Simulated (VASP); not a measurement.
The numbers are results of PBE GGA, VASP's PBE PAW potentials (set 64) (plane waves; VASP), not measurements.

The input files of a VASP run:

POSCAR:
```
NaBr
1
    0.0000000000     2.9707088155     2.9707088155
    2.9707088155     0.0000000000     2.9707088155
    2.9707088155     2.9707088155     0.0000000000
Na Br
1 1
Direct
  0.0000000000   0.0000000000   0.0000000000
  0.5000000000   0.5000000000   0.5000000000
```

INCAR:
```
SYSTEM = NaBr
PREC = Accurate; ENCUT = 480; LREAL = F
LASPH = T
EDIFF = 1E-7; NELM = 100; ALGO = Normal
LMAXMIX = 4
ISMEAR = 0; SIGMA = 0.05
GGA = PE
IBRION = 2; NSW = 40; ISIF = 3
EDIFFG = -0.01; PSTRESS = 10
LWAVE = F; LCHARG = F
```

KPOINTS:
```
K-points
0
gamma
8 8 8
0 0 0
```

POTCAR, in this order: Na_pv Br (PBE.64 set). Program: vasp_std.

### Question
What does the run give for the energy per atom (σ→0), band gap (on the k-mesh)?

### Answer

The energy per atom (σ→0) is -3.056 eV/atom. The band gap (on the k-mesh) is 4.20 eV.

OSZICAR:
```
...
DAV:   7    -0.610850867367E+01    0.11069E-01   -0.86722E-02   731   0.191E+00    0.562E-01
DAV:   8    -0.611222077441E+01   -0.37121E-02   -0.62527E-03   665   0.810E-01    0.111E-01
DAV:   9    -0.611219160823E+01    0.29166E-04   -0.10310E-04   764   0.109E-01    0.569E-02
DAV:  10    -0.611224556402E+01   -0.53956E-04   -0.10320E-04   671   0.102E-01    0.112E-02
DAV:  11    -0.611224550375E+01    0.60268E-07   -0.73826E-06   719   0.311E-02    0.151E-03
DAV:  12    -0.611224584694E+01   -0.34319E-06   -0.47473E-07   722   0.745E-03    0.647E-04
DAV:  13    -0.611224590037E+01   -0.53425E-07   -0.93866E-08   692   0.248E-03
   1 F= -.57849808E+01 E0= -.57849808E+01  d E =-.578498E+01
```

The compound is NaBr in the rock salt structure. It was relaxed first under an external pressure of 1 GPa. With PSTRESS set, F and E0 in the last line of OSZICAR are enthalpies, which include the pressure–volume term. The energy per atom in the answer leaves this term out.
